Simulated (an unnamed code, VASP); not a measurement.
**Two plane-wave programs on Al3BP2**

```
Al B P
1.0
     3.89454    0.00000    0.00000
    -1.94727    3.37277    0.00000
     0.00000    0.00000    7.84307
Al B P
3 1 2
Direct
  0.66667 0.33333 0.73142
  0.66667 0.33333 0.26858
  0.33333 0.66667 0.00000
  0.66667 0.33333 0.50000
  0.66667 0.33333 0.00000
  0.00000 0.00000 0.00000
```

Alike in both runs: task relaxation of cell and atoms; functional PBE; k mesh 6 × 6 × 2; occupations gaussian, width 0.1 eV; no spin polarisation.

```csv
,VASP,unnamed code
version,VASP 6.6.1,unnamed code
potentials or method,"VASP PAW PBE potentials, release 64 (Al, B, P)","scalar-relativistic, plane waves, PAW"
plane-wave cutoff (eV),600,420
valence electrons in the cell,22,22
```

|  | VASP | unnamed code | unnamed code less VASP |
| --- | --- | --- | --- |
| gap on the k mesh at the Fermi level, each at its own relaxed structure (eV) | none | none | - |
| relaxed volume (Å³/atom) | 24.94 | 24.89 | -0.046 |
| relaxed cell length with the largest relative difference (Å) | 8.824 | 8.815 | -0.0091 |
| energy change over the relaxation (meV/atom) | -543 | -549 | -6.0 |

A gap of «none» marks a metal or a gap that the smearing closes.

Caveats: the k mesh is coarse (spacing up to 0.40 Å⁻¹), so the values aren't converged; the volume moved by over 15 % (VASP).

How long it took:

|  | VASP | unnamed code |
| --- | --- | --- |
| wall time | not given | 42 s |
| run on | 1 core | 1 thread |
| processor | Intel Xeon Platinum 8259CL (Skylake/Cascade Lake) | Intel Xeon at 2.7 GHz |
| launch command | `mpirun -np 1 vasp_std > vasp.out` | `dft run input.yaml --threads 1 --pin off --max-ram 2560MiB --backend cpu --events-out ev --progress --plain --runs-dir out` |

Each time is that of a single run on a host shared with other jobs, which can slow it. The unnamed code's time covers its whole relaxation, of 9 steps. The unnamed code was a development build.
